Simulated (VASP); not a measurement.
Given:

```
AlMg31O31
1.0
    8.48696     0.00000     0.00000
    0.00000     8.48696     0.00000
    0.00000     0.00000     8.48696
Mg O Al
31 31 1
Direct
  0.50000   0.00000   0.00000
  0.75000   0.25000   0.00000
  0.75000   0.00000   0.25000
  0.00000   0.00000   0.00000
  0.25000   0.25000   0.00000
  0.50444   0.49417   0.00293
  0.75000   0.75000   0.00000
  0.25000   0.00000   0.25000
  0.49707   0.24857   0.25124
  0.75057   0.49570   0.24524
  0.50000   0.00000   0.50000
  0.75000   0.25000   0.50000
  0.75000   0.00000   0.75000
  0.00000   0.50000   0.00000
  0.25000   0.75000   0.00000
  0.00000   0.25000   0.25000
  0.24511   0.50554   0.24637
  0.50056   0.75234   0.25550
  0.00000   0.00000   0.50000
  0.25000   0.25000   0.50000
  0.75000   0.75000   0.50000
  0.25000   0.00000   0.75000
  0.50000   0.25000   0.75000
  0.75000   0.50000   0.75000
  0.00000   0.75000   0.25000
  0.00000   0.50000   0.50000
  0.25000   0.75000   0.50000
  0.00000   0.25000   0.75000
  0.25000   0.50000   0.75000
  0.50000   0.75000   0.75000
  0.00000   0.75000   0.75000
  0.75553   0.25561   0.24945
  0.00000   0.50000   0.25000
  0.00000   0.25000   0.50000
  0.24665   0.24785   0.25496
  0.75372   0.74496   0.25186
  0.00000   0.00000   0.25000
  0.50497   0.24696   0.49950
  0.75323   0.49487   0.50221
  0.00000   0.75000   0.50000
  0.75000   0.25000   0.75000
  0.00000   0.50000   0.75000
  0.00000   0.25000   0.00000
  0.25113   0.75076   0.25545
  0.50000   0.00000   0.25000
  0.25409   0.50201   0.49536
  0.49503   0.74726   0.50178
  0.75000   0.00000   0.50000
  0.25000   0.25000   0.75000
  0.50000   0.50000   0.75000
  0.75000   0.75000   0.75000
  0.00000   0.00000   0.75000
  0.49578   0.24523   0.00072
  0.74848   0.50307   0.99491
  0.00000   0.75000   0.00000
  0.25000   0.00000   0.50000
  0.25000   0.75000   0.75000
  0.50000   0.00000   0.75000
  0.25491   0.50093   0.00475
  0.49563   0.75229   0.99803
  0.75000   0.00000   0.00000
  0.25000   0.00000   0.00000
  0.50201   0.50309   0.49675
```
Cell charge +1.

All values below come from PBE GGA, VASP's PBE PAW potentials (set 64) (plane waves; VASP 6.6.1). Settings: PREC = Normal, LREAL = Auto, ISYM = 0, NELECT = 250.0, EDIFF = 1E-5, 400 eV cut-off, 1×1×1 Γ-centred mesh, Gaussian smearing of 0.050 eV, potentials Mg O Al. Starting moments (MAGMOM): 63*0.0317. The cell's moment is fixed (NUPDOWN = 2).

At this cut-off the stress carries a Pulay error, which pulls relaxed volumes low. The cell is charged, with a uniform compensating background. The supercell is sampled at Γ alone, which is coarse: total energies, pressure and levels can be off, energies of defects by several tenths of an eV.

Question: The ions are relaxed. Give the cell that the relaxation ends in.

Answer: 
```
AlMg31O31
1.0
    8.48696     0.00000     0.00000
    0.00000     8.48696     0.00000
    0.00000     0.00000     8.48696
Mg O Al
31 31 1
Direct
  0.50001   0.99983   0.99962
  0.75066   0.24919   0.00005
  0.75121   0.99980   0.24970
  0.00003   0.99988   0.99974
  0.24960   0.24935   0.00020
  0.50020   0.49973   0.98738
  0.75056   0.75029   0.00017
  0.24882   0.99986   0.24985
  0.50007   0.24050   0.24859
  0.75945   0.49970   0.24839
  0.50016   0.99962   0.50119
  0.75093   0.24910   0.49993
  0.75159   0.99977   0.75057
  0.00022   0.49989   0.99930
  0.24956   0.75049   0.00030
  0.00018   0.24878   0.24962
  0.24089   0.50006   0.24853
  0.50007   0.75908   0.24872
  0.00010   0.99997   0.50069
  0.24952   0.24924   0.49999
  0.75094   0.75051   0.50011
  0.24862   0.99995   0.75064
  0.50018   0.24596   0.75246
  0.75405   0.49975   0.75244
  0.00000   0.75104   0.24971
  0.00021   0.49991   0.50091
  0.24943   0.75068   0.50020
  0.00021   0.24843   0.75042
  0.24645   0.49994   0.75246
  0.50015   0.75367   0.75267
  0.00015   0.75136   0.75056
  0.74644   0.25353   0.25058
  0.00017   0.49992   0.25312
  0.00023   0.25368   0.49907
  0.25383   0.25363   0.25071
  0.74639   0.74604   0.25067
  0.00001   0.99990   0.25107
  0.50024   0.27124   0.49766
  0.72890   0.49984   0.49764
  0.00013   0.74617   0.49920
  0.74865   0.25128   0.74935
  0.00025   0.49988   0.74736
  0.00011   0.25145   0.00092
  0.25376   0.74630   0.25082
  0.50004   0.99981   0.25337
  0.27168   0.50001   0.49760
  0.50025   0.72868   0.49786
  0.74644   0.99979   0.49919
  0.25170   0.25146   0.74946
  0.50026   0.49982   0.74069
  0.74863   0.74827   0.74951
  0.00011   0.99990   0.74929
  0.50011   0.25371   0.00173
  0.74621   0.49971   0.00157
  0.00005   0.74832   0.00103
  0.25382   0.99994   0.49933
  0.25164   0.74842   0.74961
  0.50011   0.99983   0.74754
  0.25414   0.49992   0.00178
  0.50005   0.74583   0.00185
  0.74842   0.99981   0.00104
  0.25160   0.99990   0.00112
  0.50030   0.49990   0.52012
```
Cell charge +1. The cell ends with 2.00 μB, on the first 30 sites 0.01 0.01 0.01 0.01 0.01 0.02 0.01 0.01 0.02 0.02 0.01 0.01 0.01 0.01 0.01 0.01 0.02 0.02 0.01 0.01 0.01 0.01 0.01 0.01 0.01 0.01 0.01 0.01 0.01 0.01 μB.

Question: How much energy does the relaxation gain?

Answer: The energy (σ→0) changes by -22.9 meV/atom, in 13 ionic steps.

```
step  E(σ→0) (eV)  max force (eV/Å)  pressure (GPa)  volume (Å³)
----  -----------  ----------------  --------------  -----------
1       -374.0588             2.397           -5.83       611.30
2       -374.8552             1.220           -5.29       611.30
3       -375.1291             1.087           -4.54       611.30
4       -375.3367             1.062           -4.26       611.30
5       -375.3432             1.003           -4.32       611.30
6       -375.4751             0.448           -4.51       611.30
7       -375.4755             0.385           -4.50       611.30
8       -375.4988             0.091           -4.48       611.30
9       -375.4988             0.090           -4.48       611.30
10      -375.5023             0.037           -4.46       611.30
11      -375.5024             0.065           -4.45       611.30
12      -375.5024             0.059           -4.45       611.30
13      -375.5032             0.018           -4.46       611.30
```

The cell is a supercell with a defect, built from MgO (rock salt): Al_Mg-vac_O, charge +1.
